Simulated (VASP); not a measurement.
# PrHRh3 (P-6m2) in VASP: notebook

The runs below take PrHRh3 through single point, relaxation of cell and atoms, with PBE.

Program: VASP 6.6.1. These are calculated values, not measurements. Logs are shortened: lines on timing, memory, paths and dates and some standing lists are left out, and cuts for length are marked.

**1. The cell of the first run**

Symmetry: P-6m2, No. 187, hexagonal system. Conventional cell: a = 4.787 Å, b = 4.787 Å, c = 4.682 Å, α = 90.00°, β = 90.00°, γ = 120.00°. Pr (site symmetry -6m2) has 9 Rh at 2.76 to 3.01 Å and 6 H at 3.62 Å within 3.7 Å. Within 3.1 Å of H (site symmetry -6m2) lie 8 Rh at 2.34 to 2.99 Å. Rh (site symmetry 3m) has 5 Rh at 2.28 to 3.01 Å and 3 H at 2.99 Å and 3 Pr at 3.01 Å within 3.1 Å. Rh (site symmetry -6m2) has 2 H at 2.34 Å and 3 Pr at 2.76 Å and 6 Rh at 3.01 Å within 3.1 Å.

The cell was built from a structure type or drawn by symmetry, and may not be a known phase.

**2. Single point, PBE**

Contents of INCAR:

```
PREC = Accurate ; ENCUT = 500
EDIFF = 1E-6 ; ISMEAR = 0
SIGMA = 0.2 ; LREAL = False
LASPH = True ; NELM = 200
ALGO = Normal ; ISIF = 2
LWAVE = False ; LCHARG = False
GGA = PE ; NBANDS = 36
GGA_COMPAT = False ; LMAXMIX = 6
```

Contents of KPOINTS:

```
Automatic mesh
0
Gamma
  5 5 3
```

Contents of POSCAR:

```
PrHRh3
1.0
    4.7868430785      0.0000000000      0.0000000000
   -2.3934215393      4.1455277099      0.0000000000
    0.0000000000      0.0000000000      4.6817422759
Pr H Rh
1 1 3
Direct
    0.6666666667      0.3333333333      0.5000000000
    0.3333333333      0.6666666667      0.0000000000
    0.0000000000      0.0000000000      0.2435613491
    0.0000000000      0.0000000000      0.7564386509
    0.3333333333      0.6666666667      0.5000000000
```

Potentials or basis: VASP PAW PBE potentials, release 64 (Pr_3, H, Rh_pv), 4f in core.

Command:

```console
$ cat potpaw_PBE.64/Pr_3/POTCAR potpaw_PBE.64/H/POTCAR potpaw_PBE.64/Rh_pv/POTCAR > POTCAR
$ mpirun -np 1 vasp_std > vasp.out
```

OUTCAR:

```text
PREC = Accurate
   ENCUT = 500
   EDIFF = 1E-6
   ISMEAR = 0
   LREAL = False
   LASPH = True
   NELM = 200
   ISIF = 2
   GGA = PE

 ion  position               nearest neighbor table
   1  0.667  0.333  0.500-   5 2.76   5 2.76   5 2.76   3 3.01   4 3.01   3 3.01   4 3.01   3 3.01
                             4 3.01
   2  0.333  0.667  0.000-
   3  0.000  0.000  0.244-   4 2.28   4 2.40   1 3.01   5 3.01   1 3.01   5 3.01   1 3.01   5 3.01

   4  0.000  0.000  0.756-   3 2.28   3 2.40   5 3.01   1 3.01   1 3.01   5 3.01   1 3.01   5 3.01

   5  0.333  0.667  0.500-   1 2.76   1 2.76   1 2.76   4 3.01   3 3.01   4 3.01   3 3.01   4 3.01
                             3 3.01

  LATTYP: Found a hexagonal cell.
 ALAT       =     4.7868430785
 C/A-ratio  =     0.9780438170

  Lattice vectors:

 A1 = (   4.7868430785,   0.0000000000,   0.0000000000)
 A2 = (  -2.3934215393,   4.1455277099,   0.0000000000)
 A3 = (   0.0000000000,   0.0000000000,   4.6817422759)

Analysis of symmetry for initial positions (statically):
=====================================================================
 Subroutine PRICEL returns:
 Original cell was already a primitive cell.

 Routine SETGRP: Setting up the symmetry group for a
 hexagonal supercell.

 Subroutine GETGRP returns: Found 12 space group operations
 (whereof 12 operations were pure point group operations)
 out of a pool of 24 trial point group operations.

The static configuration has the point symmetry D_3h.

Analysis of symmetry for dynamics (positions and initial velocities):
=====================================================================
 Subroutine PRICEL returns:
 Original cell was already a primitive cell.

 Routine SETGRP: Setting up the symmetry group for a
 hexagonal supercell.

 Subroutine GETGRP returns: Found 12 space group operations
 (whereof 12 operations were pure point group operations)
 out of a pool of 24 trial point group operations.

The dynamic configuration has the point symmetry D_3h.

 Subroutine INISYM returns: Found 12 space group operations
 (whereof 12 operations are pure point group operations),
 and found     1 'primitive' translations

----------------------------------------------------------------------------------------

                                     Primitive cell

  volume of cell :      92.9044

  direct lattice vectors                    reciprocal lattice vectors
     4.786843078  0.000000000  0.000000000     0.208905950  0.120611906  0.000000000
    -2.393421539  4.145527710  0.000000000     0.000000000  0.241223813  0.000000000
     0.000000000  0.000000000  4.681742276     0.000000000  0.000000000  0.213595696

  length of vectors
     4.786843078  4.786843079  4.681742276     0.241223813  0.241223813  0.213595696

  position of ions in fractional coordinates (direct lattice)
     0.666666667  0.333333333  0.500000000
     0.333333333  0.666666667  0.000000000
     0.000000000  0.000000000  0.243561349
     0.000000000  0.000000000  0.756438651
     0.333333333  0.666666667  0.500000000

  ion indices of the primitive-cell ions
   primitive index   ion index
                 1           1
                 2           2
                 3           3
                 4           4
                 5           5

----------------------------------------------------------------------------------------

 KPOINTS: Automatic mesh

Automatic generation of k-mesh.
 Grid dimensions read from file:
 generate k-points for:    5    5    3

 Generating k-lattice:

  Cartesian coordinates                     Fractional coordinates (reciprocal lattice)
     0.041781190  0.024122381  0.000000000     0.200000000 -0.000000000  0.000000000
     0.000000000  0.048244763  0.000000000     0.000000000  0.200000000  0.000000000
     0.000000000  0.000000000  0.071198565     0.000000000  0.000000000  0.333333333

  Length of vectors
     0.048244763  0.048244763  0.071198565

  Shift w.r.t. Gamma in fractional coordinates (k-lattice)
     0.000000000  0.000000000  0.000000000

 Subroutine IBZKPT returns following result:
 ===========================================

 Found     10 irreducible k-points:

 Following reciprocal coordinates:
            Coordinates               Weight
  0.000000  0.000000  0.000000      1.000000
  0.200000 -0.000000  0.000000      6.000000
  0.400000 -0.000000  0.000000      6.000000
  0.200000  0.200000  0.000000      6.000000
  0.400000  0.200000  0.000000      6.000000
  0.000000  0.000000  0.333333      2.000000
  0.200000 -0.000000  0.333333     12.000000
  0.400000 -0.000000  0.333333     12.000000
  0.200000  0.200000  0.333333     12.000000
  0.400000  0.200000  0.333333     12.000000
   k-points           NKPTS =     10   k-points in BZ     NKDIM =     10   number of bands    NBANDS=     36
   number of dos      NEDOS =    301   number of ions     NIONS =      5
   total plane-waves  NPLWV =  46656
   dimension x,y,z NGX =    36 NGY =   36 NGZ =   36
   dimension x,y,z NGXF=    72 NGYF=   72 NGZF=   72
   ions per type =               1   1   3
   NGX,Y,Z   is equivalent  to a cutoff of  12.50, 12.50, 12.78 a.u.
   NGXF,Y,Z  is equivalent  to a cutoff of  25.01, 25.01, 25.57 a.u.
 SYSTEM =  unknown system
   PREC   = accura    normal or accurate (medium, high low for compatibility)
   ISTART =      0    job   : 0-new  1-cont  2-samecut
   ICHARG =      2    charge: 1-file 2-atom 10-const
   ISPIN  =      1    spin polarized calculation?
   LNONCOLLINEAR =      F non collinear calculations
   LSORBIT =      F    spin-orbit coupling
   LASPH  =      T    aspherical Exc in radial PAW
   ENCUT  =  500.0 eV  36.75 Ry    6.06 a.u.   8.73  8.73  8.54*2*pi/ulx,y,z
   NELM   =    200;   NELMIN=  2; NELMDL= -5     # of ELM steps
   EDIFF  = 0.1E-05   stopping-criterion for ELM
   LREAL  =      F    real-space projection
   EDIFFG = 0.1E-04   stopping-criterion for IOM
   NSW    =      0    number of steps for IOM
   IBRION =     -1    ionic relax: 0-MD 1-quasi-New 2-CG
   NFREE  =      0    steps in history (QN), initial steepest desc. (CG)
   ISIF   =      2    stress and relaxation
   ISYM   =      2    0-nonsym 1-usesym 2-fastsym
   POTIM  = 0.5000    time-step for ionic-motion
   TEBEG  =    0.0;   TEEND  =   0.0 temperature during run
   PSTRESS=    0.0 pullay stress
   NELECT =      57.0000    total number of electrons
   NUPDOWN=      -1.0000    fix difference up-down
   EMIN   =  10.00;   EMAX   =-10.00  energy-range for DOS
   EFERMI =   0.00;   METHOD = LEGACY
   ISMEAR =     0;   SIGMA  =   0.20  broadening in eV -4-tet -1-fermi 0-gaus
   EFERMI_NEDOS =   21; number of points for ismear=-14 and -15
   IALGO  =     38    algorithm
   IMIX   =      4    mixing-type and parameters
     AMIX     =   0.40;   BMIX     =  1.00
     AMIX_MAG =   1.60;   BMIX_MAG =  1.00
  volume/ion in A,a.u.               =      18.58       125.39
  Fermi-wavevector in a.u.,A,eV,Ry     =   1.391087  2.628773 26.328946  1.935123
  Thomas-Fermi vector in A             =   2.514960
   LORBIT       =      0    0 simple, 1 ext, 2 COOP (PROOUT), +10 PAW based schemes
   GGA     = PE    functional components
   LHFCALC =     F    Hartree Fock is set to
   AEXX    =    0.0000 exact exchange contribution
   IVDW    =     0    specifies the selected vdW correction
   LEPSILON=     F    determine dielectric tensor
   LRPA    =     F    only Hartree local field effects (RPA)
 non-spin polarized calculation
 Gauss-broadening in eV      SIGMA  =   0.20
  energy-cutoff  :      500.00
  volume of cell :       92.90
 maximum number of plane-waves:      2368
 NGX is ok and might be reduce to    36
   NGX = 17   NGY = 17   NGZ = 17

 number of electron      57.0000022 magnetization

 Free energy of the ion-electron system (eV)
  ---------------------------------------------------
  ext. energy  EPLUGINS =         0.00000000
  ---------------------------------------------------
  free energy    TOTEN  =       -27.55438739 eV

  energy without entropy =      -27.46243454  energy(sigma->0) =      -27.50841097

 E-fermi :   5.7486     XC(G=0): -10.9791

 val. band max:        5.7471591398   @ k =   0.4000  -0.0000   0.3333
 cond. band min:       5.8113456278   @ k =   0.2000   0.2000   0.3333
 fundamental gap:      0.0641864879
 Fermi energy:         5.7485533497

 k-point     1 :       0.0000    0.0000    0.0000
  band No.  band energies     occupation
      1     -41.4603      2.00000
      2     -40.2082      2.00000
      3     -40.2082      2.00000
      4     -40.0290      2.00000
      5     -40.0290      2.00000
      6     -40.0075      2.00000
[... 28 lines left out ...]
     35       9.6138      0.00000
     36      11.5961      0.00000

 k-point     2 :       0.2000   -0.0000    0.0000
  band No.  band energies     occupation
      1     -41.4605      2.00000
      2     -40.2093      2.00000
      3     -40.2069      2.00000
      4     -40.0315      2.00000
      5     -40.0290      2.00000
      6     -40.0071      2.00000
[... 28 lines left out ...]
     35       9.6916      0.00000
     36      11.0847      0.00000

 k-point     3 :       0.4000   -0.0000    0.0000
  band No.  band energies     occupation
      1     -41.4608      2.00000
      2     -40.2111      2.00000
      3     -40.2050      2.00000
      4     -40.0352      2.00000
      5     -40.0291      2.00000
      6     -40.0067      2.00000
[... 28 lines left out ...]
     35       9.6190      0.00000
     36      10.0676      0.00000

 k-point     4 :       0.2000    0.2000    0.0000
  band No.  band energies     occupation
      1     -41.4607      2.00000
      2     -40.2119      2.00000
      3     -40.2042      2.00000
      4     -40.0344      2.00000
      5     -40.0291      2.00000
      6     -40.0068      2.00000
[... 28 lines left out ...]
     35       9.9223      0.00000
     36      10.0927      0.00000

 k-point     5 :       0.4000    0.2000    0.0000
  band No.  band energies     occupation
      1     -41.4608      2.00000
      2     -40.2138      2.00000
      3     -40.2024      2.00000
      4     -40.0362      2.00000
      5     -40.0292      2.00000
      6     -40.0066      2.00000
[... 28 lines left out ...]
     35      10.1369      0.00000
     36      10.2329      0.00000

 k-point     6 :       0.0000    0.0000    0.3333
  band No.  band energies     occupation
      1     -41.1380      2.00000
      2     -40.3611      2.00000
      3     -40.1666      2.00000
      4     -40.1666      2.00000
      5     -40.0743      2.00000
      6     -40.0743      2.00000
[... 28 lines left out ...]
     35       9.0479      0.00000
     36      10.0527      0.00000

 k-point     7 :       0.2000   -0.0000    0.3333
  band No.  band energies     occupation
      1     -41.1381      2.00000
      2     -40.3614      2.00000
      3     -40.1674      2.00000
      4     -40.1661      2.00000
      5     -40.0751      2.00000
      6     -40.0745      2.00000
[... 28 lines left out ...]
     35       9.0670      0.00000
     36      10.3856      0.00000

 k-point     8 :       0.4000   -0.0000    0.3333
  band No.  band energies     occupation
      1     -41.1383      2.00000
      2     -40.3619      2.00000
      3     -40.1687      2.00000
      4     -40.1657      2.00000
      5     -40.0762      2.00000
      6     -40.0747      2.00000
[... 28 lines left out ...]
     35       9.7063      0.00000
     36      10.3464      0.00000

 k-point     9 :       0.2000    0.2000    0.3333
  band No.  band energies     occupation
      1     -41.1383      2.00000
      2     -40.3618      2.00000
      3     -40.1693      2.00000
      4     -40.1650      2.00000
      5     -40.0767      2.00000
      6     -40.0739      2.00000
[... 28 lines left out ...]
     35       9.2128      0.00000
     36      10.6660      0.00000

 k-point    10 :       0.4000    0.2000    0.3333
  band No.  band energies     occupation
      1     -41.1384      2.00000
      2     -40.3621      2.00000
      3     -40.1708      2.00000
      4     -40.1643      2.00000
      5     -40.0778      2.00000
      6     -40.0734      2.00000
[... 28 lines left out ...]
     35       9.6803      0.00000
     36      10.5198      0.00000

------------------------ aborting loop because EDIFF is reached ----------------------------------------

  FORCE on cell =-STRESS in cart. coord.  units (eV):
  Direction    XX          YY          ZZ          XY          YZ          ZX
  --------------------------------------------------------------------------------------
  -------------------------------------------------------------------------------------
  Total        0.0569251      0.0569251      0.1548244     -0.0000000     -0.0000000      0.0000000
  in kB        0.9816986      0.9816986      2.6700131     -0.0000000     -0.0000000      0.0000000
  external PRESSURE =       1.5444701 kB  Pullay stress =       0.0000000 kB

 VOLUME and BASIS-vectors are now :
 -----------------------------------------------------------------------------
  energy-cutoff  :      500.00
  volume of cell :       92.90
      direct lattice vectors                 reciprocal lattice vectors
     4.786843078  0.000000000  0.000000000     0.208905950  0.120611906  0.000000000
    -2.393421539  4.145527710  0.000000000     0.000000000  0.241223813  0.000000000
     0.000000000  0.000000000  4.681742276     0.000000000  0.000000000  0.213595696

 POSITION                                       TOTAL-FORCE (eV/Angst)
 -----------------------------------------------------------------------------------
      2.39342      1.38184      2.34087         0.000000     -0.000000      0.000000
     -0.00000      2.76369      0.00000         0.000000     -0.000000      0.000000
      0.00000      0.00000      1.14029         0.000000     -0.000000      0.059644
      0.00000      0.00000      3.54145         0.000000     -0.000000     -0.059644
     -0.00000      2.76369      2.34087        -0.000000      0.000000      0.000000
 -----------------------------------------------------------------------------------
    total drift:                                0.000000     -0.000000     -0.000000

  FREE ENERGIE OF THE ION-ELECTRON SYSTEM (eV)
  ---------------------------------------------------
  free  energy   TOTEN  =       -27.5543873897 eV

  energy  without entropy=      -27.4624345434  energy(sigma->0) =      -27.50841097
```

Wall time 15 s (1 thread of Intel Xeon 6975P-C (Granite Rapids), shared host); peak memory 0.21 GiB.

Results:

```yaml
Free_energy: -27.5544 eV
Pressure: 0.2 GPa
Largest_force: 0.060 eV/Å
Band_gap_on_the_k_mesh: zero (an odd number of electrons rules out a gap without spin polarisation)
```

Forces on the atoms (eV/Å):
```
Pr   0.000  0.000  0.000
H    0.000  0.000  0.000
Rh   0.000  0.000  0.060
Rh   0.000  0.000 -0.060
Rh   0.000  0.000  0.000
```

Stress tensor (GPa, compression positive):
```
0.10 0.00 0.00
0.00 0.10 0.00
0.00 0.00 0.27
```

Caveat: the k points lie up to 0.45 Å⁻¹ apart, too coarse for converged energies and pressures of a metal; spin-orbit coupling is left out, which moves the levels of the heavy elements; the 4f electrons are frozen in the core, so they carry no moment and show no levels. Spin polarisation is off, so any magnetic state and its effect on volume and gap are missing.

(Part 1 of 2 ends here.)
